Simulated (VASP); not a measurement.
# TcAg (Imma) in VASP: further runs

TcAg is run at these levels: PBEsol; tasks: single point, relaxation of volume and atoms at fixed shape.

Everything below comes from runs of VASP 6.6.1. Logs are shortened: lines on timing, memory, paths and dates and some standing lists are left out, and cuts for length are marked.

## 1. The cell of the first run

The structure is orthorhombic, space group Imma (No. 74). The conventional cell has a = 5.541 Å, b = 7.837 Å, c = 5.541 Å, α = 90.00°, β = 90.00°, γ = 90.00°. Ag (site symmetry 2/m) has 6 Ag at 2.77 Å and 6 Tc at 2.77 Å within 3.7 Å. Ag (site symmetry 2/m) has 4 Ag at 2.77 Å and 8 Tc at 2.77 Å within 3.7 Å. Tc (site symmetry 2/m) has 8 Ag at 2.77 Å and 4 Tc at 2.77 Å within 3.7 Å. Within 3.7 Å of Tc (site symmetry 2/m) lie 6 Ag at 2.77 Å and 6 Tc at 2.77 Å.

## 2. Single point, PBEsol

INCAR reads:

```
PREC = Accurate ; ENCUT = 500
EDIFF = 1E-6 ; ISMEAR = -1
SIGMA = 0.1 ; LREAL = False
LASPH = True ; NELM = 120
ALGO = Normal ; ISIF = 2
LWAVE = False ; LCHARG = False
GGA = PS ; NBANDS = 58
GGA_COMPAT = False
```

KPOINTS reads:

```
regular mesh
0
Gamma
  4 4 4
```

POSCAR reads:

```
TcAg
1.0
    0.0000000000      3.9183348602      3.9183348602
    3.9183348602      0.0000000000      3.9183348602
    3.9183348602      3.9183348602      0.0000000000
Ag Tc
4 4
Direct
    0.0000000000      0.0000000000      0.0000000000
    0.0000000000      0.0000000000      0.5000000000
    0.0000000000      0.5000000000      0.0000000000
    0.5000000000      0.0000000000      0.5000000000
    0.0000000000      0.5000000000      0.5000000000
    0.5000000000      0.0000000000      0.0000000000
    0.5000000000      0.5000000000      0.0000000000
    0.5000000000      0.5000000000      0.5000000000
```

Potentials or basis: VASP PAW PBE potentials, release 64 (Ag, Tc_pv).

On the command line:

```sh
$ cat potpaw_PBE.64/Ag/POTCAR potpaw_PBE.64/Tc_pv/POTCAR > POTCAR
$ mpirun -np 1 vasp_std > vasp.out
```

OUTCAR:

```text
PREC = Accurate
   ENCUT = 500
   EDIFF = 1E-6
   ISMEAR = -1
   LREAL = False
   LASPH = True
   NELM = 120
   ISIF = 2
   GGA = PS

 ion  position               nearest neighbor table
   1  0.000  0.000  0.000-   2 2.77   3 2.77   6 2.77   2 2.77   4 2.77   5 2.77   3 2.77   5 2.77
                             7 2.77   4 2.77   6 2.77   7 2.77
   2  0.000  0.000  0.500-   1 2.77   4 2.77   5 2.77   1 2.77   3 2.77   6 2.77   3 2.77   5 2.77
                             8 2.77   4 2.77   6 2.77   8 2.77
   3  0.000  0.500  0.000-   1 2.77   5 2.77   7 2.77   2 2.77   5 2.77   8 2.77   1 2.77   2 2.77
                             6 2.77   6 2.77   7 2.77   8 2.77
   4  0.500  0.000  0.500-   2 2.77   6 2.77   8 2.77   1 2.77   6 2.77   7 2.77   5 2.77   7 2.77
                             8 2.77   1 2.77   2 2.77   5 2.77
   5  0.000  0.500  0.500-   2 2.77   3 2.77   8 2.77   1 2.77   3 2.77   7 2.77   1 2.77   2 2.77
                             4 2.77   4 2.77   7 2.77   8 2.77
   6  0.500  0.000  0.000-   1 2.77   4 2.77   7 2.77   2 2.77   4 2.77   8 2.77   3 2.77   7 2.77
                             8 2.77   1 2.77   2 2.77   3 2.77
   7  0.500  0.500  0.000-   3 2.77   6 2.77   8 2.77   4 2.77   5 2.77   8 2.77   1 2.77   4 2.77
                             6 2.77   1 2.77   3 2.77   5 2.77
   8  0.500  0.500  0.500-   4 2.77   5 2.77   7 2.77   3 2.77   6 2.77   7 2.77   2 2.77   4 2.77
                             6 2.77   2 2.77   3 2.77   5 2.77

  LATTYP: Found a face centered cubic cell.
 ALAT       =     7.8366697204

  Lattice vectors:

 A1 = (   0.0000000000,   3.9183348602,   3.9183348602)
 A2 = (   3.9183348602,   0.0000000000,   3.9183348602)
 A3 = (   3.9183348602,   3.9183348602,   0.0000000000)

Analysis of symmetry for initial positions (statically):
=====================================================================
 Subroutine PRICEL returns:
 Original cell was already a primitive cell.

 Routine SETGRP: Setting up the symmetry group for a
 face centered cubic supercell.

 Subroutine GETGRP returns: Found  8 space group operations
 (whereof  4 operations were pure point group operations)
 out of a pool of 48 trial point group operations.

The static configuration has the point symmetry C_2h.
 The point group associated with its full space group is D_2h.

Analysis of symmetry for dynamics (positions and initial velocities):
=====================================================================
 Subroutine PRICEL returns:
 Original cell was already a primitive cell.

 Routine SETGRP: Setting up the symmetry group for a
 face centered cubic supercell.

 Subroutine GETGRP returns: Found  8 space group operations
 (whereof  4 operations were pure point group operations)
[... 117 lines left out ...]
   TEBEG  =    0.0;   TEEND  =   0.0 temperature during run
   PSTRESS=    0.0 pullay stress
   NELECT =      96.0000    total number of electrons
   NUPDOWN=      -1.0000    fix difference up-down
   EMIN   =  10.00;   EMAX   =-10.00  energy-range for DOS
   EFERMI =   0.00;   METHOD = LEGACY
   ISMEAR =    -1;   SIGMA  =   0.10  broadening in eV -4-tet -1-fermi 0-gaus
   EFERMI_NEDOS =   21; number of points for ismear=-14 and -15
   IALGO  =     38    algorithm
   IMIX   =      4    mixing-type and parameters
     AMIX     =   0.40;   BMIX     =  1.00
     AMIX_MAG =   1.60;   BMIX_MAG =  1.00
  volume/ion in A,a.u.               =      15.04       101.49
  Fermi-wavevector in a.u.,A,eV,Ry     =   1.518403  2.869365 31.368877  2.305547
  Thomas-Fermi vector in A             =   2.627528
   LORBIT       =      0    0 simple, 1 ext, 2 COOP (PROOUT), +10 PAW based schemes
   GGA     = PS    functional components
   LHFCALC =     F    Hartree Fock is set to
   AEXX    =    0.0000 exact exchange contribution
   IVDW    =     0    specifies the selected vdW correction
   LEPSILON=     F    determine dielectric tensor
   LRPA    =     F    only Hartree local field effects (RPA)
 non-spin polarized calculation
  energy-cutoff  :      500.00
  volume of cell :      120.32
 maximum number of plane-waves:      3119
   NGX = 21   NGY = 21   NGZ = 21

 number of electron      96.0000005 magnetization

 Free energy of the ion-electron system (eV)
  ---------------------------------------------------
  ext. energy  EPLUGINS =         0.00000000
  ---------------------------------------------------
  free energy    TOTEN  =       -53.64744396 eV

  energy without entropy =      -53.44255103  energy(sigma->0) =      -53.54499749

 E-fermi :  10.9868     XC(G=0): -13.4352

 val. band max:       10.9309999376   @ k =   0.2500   0.2500   0.5000
 cond. band min:      10.9909909776   @ k =   0.0000   0.0000   0.0000
 fundamental gap:      0.0599910400
 Fermi energy:        10.9867638240

 k-point     1 :       0.0000    0.0000    0.0000
  band No.  band energies     occupation
      1     -28.3978      2.00000
      2     -28.2547      2.00000
      3     -28.0529      2.00000
      4     -28.0199      2.00000
      5     -28.0052      2.00000
      6     -27.7846      2.00000
[... 1087 lines left out ...]
     57      15.9932      0.00000
     58      15.9939      0.00000

------------------------ aborting loop because EDIFF is reached ----------------------------------------

  FORCE on cell =-STRESS in cart. coord.  units (eV):
  Direction    XX          YY          ZZ          XY          YZ          ZX
  --------------------------------------------------------------------------------------
  -------------------------------------------------------------------------------------
  Total        0.8561960      0.8561960     -3.0475999     -1.6671679      0.0000000      0.0000000
  in kB       11.4011632     11.4011632    -40.5820418    -22.2001176      0.0000000      0.0000000
  external PRESSURE =      -5.9265718 kB  Pullay stress =       0.0000000 kB

 VOLUME and BASIS-vectors are now :
 -----------------------------------------------------------------------------
  energy-cutoff  :      500.00
  volume of cell :      120.32
      direct lattice vectors                 reciprocal lattice vectors
     0.000000000  3.918334860  3.918334860    -0.127605225  0.127605225  0.127605225
     3.918334860  0.000000000  3.918334860     0.127605225 -0.127605225  0.127605225
     3.918334860  3.918334860  0.000000000     0.127605225  0.127605225 -0.127605225

 POSITION                                       TOTAL-FORCE (eV/Angst)
 -----------------------------------------------------------------------------------
      0.00000      0.00000      0.00000         0.000000     -0.000000      0.000000
      1.95917      1.95917      0.00000        -0.000000     -0.000000      0.000000
      1.95917      0.00000      1.95917         0.000000     -0.000000      0.000000
      1.95917      3.91833      1.95917        -0.000000     -0.000000      0.000000
      3.91833      1.95917      1.95917         0.000000     -0.000000      0.000000
      0.00000      1.95917      1.95917         0.000000     -0.000000      0.000000
      1.95917      1.95917      3.91833         0.000000      0.000000     -0.000000
      3.91833      3.91833      3.91833         0.000000     -0.000000      0.000000
 -----------------------------------------------------------------------------------
    total drift:                                0.000000     -0.000000      0.000000

  FREE ENERGIE OF THE ION-ELECTRON SYSTEM (eV)
  ---------------------------------------------------
  free  energy   TOTEN  =       -53.6474439570 eV

  energy  without entropy=      -53.4425510255  energy(sigma->0) =      -53.54499749
```

stdout:

```text
POSCAR found type information on POSCAR AgTc
 POSCAR found :  2 types and       8 ions
 scaLAPACK will be used
 -----------------------------------------------------------------------------
|                                                                             |
|                                                                             |
|     You enforced a specific xc type in the INCAR file but a different       |
|     I HOPE YOU KNOW WHAT YOU ARE DOING!                                     |
|                                                                             |
 -----------------------------------------------------------------------------

 LDA part: xc-table for (Slater+PW92), standard interpolation
 POSCAR, INCAR and KPOINTS ok, starting setup
 FFT: planning ... GRIDC
 FFT: planning ... GRID_SOFT
 FFT: planning ... GRID
 WAVECAR not read
 entering main loop
```

It took 85 s on 1 thread of Intel Xeon 6975P-C (Granite Rapids), shared host; peak memory 0.28 GiB.

What came out:

```
Free energy            : -53.6474 eV
Pressure               : -0.6 GPa
Band gap on the k mesh : zero (bands 48 and 49 overlap by 1.13 eV)
```

Stress tensor (GPa, compression positive):
```
 1.14 -2.22  0.00
-2.22  1.14  0.00
 0.00  0.00 -4.06
```

Caveat: the stress differs along the axes, from -4 to 1 GPa; the PAW data sets were made with another functional, which shifts forces and pressure a little.

## 3. Single point, PBEsol

INCAR reads:

```
SYSTEM = TcAg
  ALGO = Normal
  EDIFF = 1E-6
  ENCUT = 500
  GGA = PS
  GGA_COMPAT = .False.
  ISIF = 2
  ISMEAR = -1
  LASPH = .True.
  LCHARG = .True.
  LELF = .True.
  LREAL = .False.
  LVHAR = .True.
  LWAVE = .False.
  NBANDS = 58
  NELM = 120
  PREC = Accurate
  SIGMA = 0.1
```

KPOINTS reads:

```
k-points
0
Gamma
  4 4 4
  0 0 0
```

POSCAR reads:

```
TcAg
1.0
    0.0000000000      3.9183348725      3.9183348725
    3.9183348725      0.0000000000      3.9183348725
    3.9183348725      3.9183348725      0.0000000000
Ag Tc
4 4
Direct
    0.0000000000      0.0000000000      0.0000000000
    0.0000000000      0.5000000000      0.5000000000
    0.5000000000      0.0000000000      0.0000000000
    0.5000000000      0.0000000000      0.5000000000
    0.0000000000      0.0000000000      0.5000000000
    0.0000000000      0.5000000000      0.0000000000
    0.5000000000      0.5000000000      0.0000000000
    0.5000000000      0.5000000000      0.5000000000
```

Potentials or basis: VASP PAW PBE potentials, release 64 (Ag, Tc_pv).

On the command line:

```sh
$ cat potpaw_PBE.64/Ag/POTCAR potpaw_PBE.64/Tc_pv/POTCAR > POTCAR
$ mpirun -np 1 vasp_std > vasp.out
```

Wall time 86 s (1 thread of Intel Xeon 6975P-C (Granite Rapids), shared host); peak memory 0.28 GiB.

It converged, with:

| Property | Result |
| --- | --- |
| Free energy | -53.6474 eV |
| Pressure | -0.6 GPa |
| Band gap on the k mesh | zero (bands 48 and 49 overlap by 1.13 eV) |

Stress tensor (GPa, compression positive):
```
 1.14  0.00  2.22
 0.00 -4.06  0.00
 2.22  0.00  1.14
```

Levels at points of the mesh, in eV from the Fermi level:
| k point | band 45 | band 46 | band 47 | band 48 | band 49 | band 50 | band 51 | band 52 |
| --- | --- | --- | --- | --- | --- | --- | --- | --- |
| (0.00, 0.00, 0.00) | 0.33 | 0.47 | 0.52 | 0.74 | 1.09 | 1.10 | 1.12 | 1.19 |
| (0.50, 0.00, 0.00) | -0.91 | -0.91 | -0.68 | -0.68 | 0.47 | 0.47 | 1.06 | 1.06 |
| (0.00, 0.50, 0.00) | -0.89 | -0.84 | -0.47 | -0.46 | 0.02 | 0.55 | 0.56 | 1.04 |
| (0.50, 0.50, 0.00) | -1.09 | -1.07 | -1.05 | -0.60 | -0.39 | -0.09 | 0.40 | 0.41 |
| (0.50, 0.00, 0.50) | -0.99 | -0.92 | -0.87 | -0.72 | -0.36 | -0.30 | -0.25 | 0.33 |

Caveat: the stress differs along the axes, from -4 to 1 GPa; the PAW data sets were made with another functional, which shifts forces and pressure a little.

## 4. Relaxation of volume and atoms at fixed shape, PBEsol

This run uses another cell than the first one, of 15.64 Å³/atom.

INCAR reads:

```
PREC = Accurate
ENCUT = 500
EDIFF = 1E-7
ISMEAR = -1
SIGMA = 0.1
LREAL = F
LASPH = T
NELM = 120
ALGO = Normal
ISIF = 8
LWAVE = F
LCHARG = F
GGA = PS
IBRION = 2
NSW = 80
EDIFFG = -0.01
GGA_COMPAT = F
NELMIN = 4
```

KPOINTS reads:

```
regular mesh
0
Gamma
  4 4 4
```

POSCAR reads:

```
TcAg
1.0
    0.0000000000      3.9700000000      3.9700000000
    3.9700000000      0.0000000000      3.9700000000
    3.9700000000      3.9700000000      0.0000000000
Ag Tc
4 4
Direct
    0.0000000000      0.0000000000      0.0000000000
    0.0000000000      0.0000000000      0.5000000000
    0.0000000000      0.5000000000      0.0000000000
    0.5000000000      0.0000000000      0.5000000000
    0.0000000000      0.5000000000      0.5000000000
    0.5000000000      0.0000000000      0.0000000000
    0.5000000000      0.5000000000      0.0000000000
    0.5000000000      0.5000000000      0.5000000000
```

On the command line:

```sh
$ cat potpaw_PBE.64/Ag/POTCAR potpaw_PBE.64/Tc_pv/POTCAR > POTCAR
$ mpirun -np 1 vasp_std > vasp.out
```

Wall time 5.1 min (1 thread of Intel Xeon 6975P-C (Granite Rapids), shared host); peak memory 0.32 GiB.

Results (log left out):

```yaml
Free_energy: -53.6536 eV
Relaxed_volume: 15.00 Å³/atom
Relaxed_cell: a = 5.537 Å, b = 5.537 Å, c = 5.537 Å, α = 60.00°, β = 60.00°, γ = 60.00°
Space_group_after_relaxing_to_0.1_Å: Imma (No. 74)
Energy_gained_by_relaxing: 17.2 meV/atom
Ionic_steps: 4
Pressure_after_relaxing: 0.0 GPa
Band_gap_on_the_k_mesh: zero (bands 48 and 49 overlap by 1.14 eV)
```

Stress tensor (GPa, compression positive):
```
 1.71 -2.22  0.00
-2.22  1.71  0.00
 0.00  0.00 -3.51
```

Step by step:
```tsv
step	energy change (eV)	largest force (eV/Å)	pressure (GPa)	volume (Å³)
1	0.0000	0.0000	-8.27	125.14
2	0.3970	0.0000	20.72	111.08
3	-0.1378	0.0000	-0.23	120.15
4	-0.1379	0.0000	-0.03	120.04
```

Final structure:
```xyz
8
Lattice="0.0000 3.9153 3.9153 3.9153 0.0000 3.9153 3.9153 3.9153 0.0000" Properties=species:S:1:pos:R:3 pbc="T T T"
Ag    3.9153    7.8305    3.9153
Ag    1.9576    5.8729    3.9153
Ag    5.8729    7.8305    5.8729
Ag    1.9576    3.9153    1.9576
Tc    3.9153    5.8729    5.8729
Tc    3.9153    5.8729    1.9576
Tc    1.9576    1.9576    3.9153
Tc    3.9153    3.9153    3.9153
```

Levels at points of the mesh, in eV from the Fermi level:
| k point | band 45 | band 46 | band 47 | band 48 | band 49 | band 50 | band 51 | band 52 |
| --- | --- | --- | --- | --- | --- | --- | --- | --- |
| (0.00, 0.00, 0.00) | 0.33 | 0.48 | 0.53 | 0.74 | 1.09 | 1.10 | 1.13 | 1.19 |
| (0.50, 0.00, 0.00) | -0.89 | -0.84 | -0.47 | -0.46 | 0.02 | 0.56 | 0.56 | 1.05 |
| (0.00, 0.00, 0.50) | -0.92 | -0.92 | -0.69 | -0.69 | 0.47 | 0.47 | 1.06 | 1.06 |
| (0.50, 0.50, 0.00) | -0.99 | -0.92 | -0.88 | -0.72 | -0.37 | -0.30 | -0.25 | 0.33 |
| (0.00, 0.50, 0.50) | -1.10 | -1.07 | -1.05 | -0.61 | -0.39 | -0.09 | 0.40 | 0.41 |

Caveat: the PAW data sets were made with another functional, which shifts forces and pressure a little.

[end of part 1 of 2]

The gap in the log of VASP goes by the Fermi energy; the results here count the filled bands.